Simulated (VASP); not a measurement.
Runs of VASP 6.6.1 on ZnCdPt3. Symmetry: Pm-3m, No. 221, cubic system. Conventional cell: a = 4.146 Å, b = 4.146 Å, c = 4.146 Å, α = 90.00°, β = 90.00°, γ = 90.00°. Zn (site symmetry m-3m) is surrounded by 6 Pt at 2.07 Å. Around Cd (site symmetry m-3m) lie 12 Pt at 2.93 Å. Around Pt (site symmetry 4/mmm) lie 2 Zn at 2.07 Å. The cell was built by a generator and needn't be a form met in nature.

| task | level | potentials or basis | U | cell | cutoff (eV) | smearing | gap on the mesh (eV) | pressure (GPa) | relaxed volume (Å³/atom) |
| --- | --- | --- | --- | --- | --- | --- | --- | --- | --- |
| relaxation of cell and atoms | LDA | VASP PAW LDA potentials, release 64 (Zn, Cd, Pt) | - | relaxed | 600 | methfessel-paxton 0.1 eV | none | 0.0 | (a) |
| single point | PBE | VASP PAW PBE potentials, release 64 (Zn, Cd, Pt) | - | as given | 520 | fermi-dirac 0.05 eV | none | 84.7 | - |
| single point | LDA+U | VASP PAW LDA potentials, release 54 (Zn, Cd, Pt) | Pt d U = 4 eV | as given | 520 | methfessel-paxton 0.1 eV | none | 56.0 | - |
| relaxation of cell and atoms | PBE | VASP PAW PBE potentials, release 64 (Zn, Cd, Pt) | - | relaxed | 600 | methfessel-paxton 0.1 eV | none | 0.0 | 19.92 |

Alike in all rows: no spin polarisation; k mesh 7 × 7 × 7.

Task: Fill in the values left out.

Result: (a) 18.41.

Caveats: the volume moved by over 15 % at a fixed basis, so the end points are rough (some runs); the pressure on the cell as given is tens of GPa (some runs); U without spin polarisation on a metal has little footing (some runs); the U is typed as a test and isn't derived for this compound (some runs).

A k mesh can miss the band edges, and the runs leave out spin-orbit coupling on Cd, Pt.

A gap of «none» marks a metal or a gap under the smearing width.

Wall-clock times with 5 atoms in the input: LDA+U single point, 49 s; PBE single point, 64 s; PBE cell relaxation, 9 min; LDA cell relaxation, 11 min. They ran on one MPI rank of AMD EPYC 7R43 (Zen 3). Launch command: `mpirun -np 1 vasp_std > vasp.out`. Each time covers all that its run computed. The hosts were shared with other jobs, which can slow a run.
